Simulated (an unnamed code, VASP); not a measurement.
BiP: VASP beside the unnamed code

```
P Bi
1.0
     3.85227    0.00000    0.00000
    -1.92613    3.33616    0.00000
     0.00000    0.00000   26.58566
P Bi
1 1
Direct
  0.33333 0.66667 0.31843
  0.66667 0.33333 0.37340
```

The cell was built by a generator and needn't be a form met in nature.

Alike in both runs: task single point; functional PBE; k mesh 6 × 6 × 1; no spin polarisation.

|  | VASP | unnamed code |
| --- | --- | --- |
| version | VASP 6.6.1 | unnamed code |
| potentials or method | VASP PAW PBE potentials, release 64 (P, Bi_d) | plane waves, PAW |
| plane-wave cutoff (eV) | 520 | 420 |
| occupations | gaussian, width 0.01 eV | fixed |
| valence electrons in the cell | 20 | 20 |

|  | VASP | unnamed code | unnamed code less VASP |
| --- | --- | --- | --- |
| gap on the k mesh at the Fermi level (eV) | 1.51 | 1.51 | +0.002 |
| rms of the force components (eV/Å) | 0.129 | 0.132 | +0.0032 |

Atom by atom the forces differ by 0.003 eV/Å (rms over components).

Caveats: spin-orbit coupling is left out, which as a rule narrows the gap of such compounds by several tenths of an eV. A hybrid or GW would open this gap; PBE tends to underestimate it.

Run times:

- unnamed code: 1.5 s of wall time on 4 threads of an Arm Neoverse V1, started by `dft run input.yaml --threads 4 --pin off --max-ram 4608MiB --backend cpu --events-out ev --progress --plain --runs-dir out`.

Each run was timed once on a shared host, so it is rough. A run may also have computed things that aren't shown. The unnamed code was a development build.
